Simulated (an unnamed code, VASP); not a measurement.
Two plane-wave programs on Ti3AgN

The input POSCAR:

```
Ti3AgN
1.0
    4.0742943800      0.0000000000      0.0000000000
    0.0000000000      4.0742943800      0.0000000000
    0.0000000000      0.0000000000      4.0742943800
Ag N Ti
1 1 3
Direct
    0.0000000000      0.0000000000      0.0000000000
    0.5000000000      0.5000000000      0.5000000000
    0.0000000000      0.5000000000      0.5000000000
    0.5000000000      0.0000000000      0.5000000000
    0.5000000000      0.5000000000      0.0000000000
```

The input INCAR.step1:

```
ALGO = Normal ; EDIFF = 1E-4
ENCUT = 600 ; GGA = PE
ISMEAR = -1 ; LASPH = T
LCHARG = F ; LREAL = F
LWAVE = T ; NELM = 100
PREC = Accurate ; SIGMA = 0.0651
```

The input INCAR.step2:

```
ALGO = Normal ; EDIFF = 1E-6
EDIFFG = -0.01 ; ENCUT = 600
IBRION = 2 ; ISIF = 3
ISMEAR = -1 ; ISTART = 1
LASPH = T ; LCHARG = F
LMIXTAU = T ; LREAL = F
LWAVE = F ; METAGGA = R2SCAN
NELM = 100 ; NSW = 60
PREC = Accurate ; SIGMA = 0.0651
```

Contents of KPOINTS:

```
k-points
0
Gamma
  5 5 5
```

Input for the unnamed code:

```yaml
crystal:
  lattice:
    - [4.07429438, 0.0, 0.0]
    - [0.0, 4.07429438, 0.0]
    - [0.0, 0.0, 4.07429438]
  atoms:
    - { symbol: Ag, position: [0.0, 0.0, 0.0] }
    - { symbol: "N", position: [0.5, 0.5, 0.5] }
    - { symbol: Ti, position: [0.0, 0.5, 0.5] }
    - { symbol: Ti, position: [0.5, 0.0, 0.5] }
    - { symbol: Ti, position: [0.5, 0.5, 0.0] }
  symmetry: { tolerance: 0.0003 }
kpoints:
  mp_grid: { grid: [5, 5, 5], shift: [0, 0, 0] }
magnetization:
  spin_polarized: false
scf:
  occupations: { method: fermi_dirac, width: 0.0651 }
hamiltonian:
  pseudopotentials: { kind: paw }
  xc: r2scan
basis:
  ecutwfc: 500
output:
  forces: true
  stress: true
  eigenvalues: true
relax:
  max_steps: 40
  cell: {}
```

The cell was built by a generator and needn't be a form met in nature.

Alike in both runs: task relaxation of cell and atoms; functional r2SCAN; k mesh 5 × 5 × 5; occupations fermi-dirac, width 0.0651 eV; no spin polarisation.

```csv
,VASP,unnamed code
version,VASP 6.6.1,unnamed code
potentials or method,"VASP PAW PBE potentials, release 64 (Ag, N, Ti_sv)",PAW plane waves
plane-wave cutoff (eV),600,500
valence electrons in the cell,52,60
```

The unnamed code gave:

| Item | Value |
| --- | --- |
| gap on the k mesh at the Fermi level, each at its own relaxed structure (eV) | none |
| relaxed volume (Å³/atom) | 14.09 |
| relaxed cell length with the largest relative difference (Å) | 4.130 |
| energy change over the relaxation (meV/atom) | -13 |

**Question.** Which values does VASP return?

**Answer.** gap on the k mesh at the Fermi level, each at its own relaxed structure (eV): none; relaxed volume (Å³/atom): 14.16; relaxed cell length with the largest relative difference (Å): 4.137; energy change over the relaxation (meV/atom): -16.

A gap of «none» marks a metal or a gap that the smearing closes. The two sets of potentials don't hold the same shells in valence.

Caveats: the PAW data sets were made with another functional, which shifts forces and pressure a little (VASP).

Cost of the runs:

|  | unnamed code | VASP |
| --- | --- | --- |
| wall time | 22 s | not given |
| run on | 1 thread | 1 core |
| processor | Intel Xeon Platinum 8259CL (Skylake/Cascade Lake) | AMD EPYC 9R45 (Zen 5) |
| launch command | `dft run input.yaml --threads 1 --pin off --max-ram 2560MiB --backend cpu --events-out ev --progress --plain --runs-dir out` | `mpirun -np 1 vasp_std > vasp.out` |

Each run was timed once on a shared host, so it is rough. The unnamed code's time covers its whole relaxation, of 5 steps. The unnamed code was a development build.
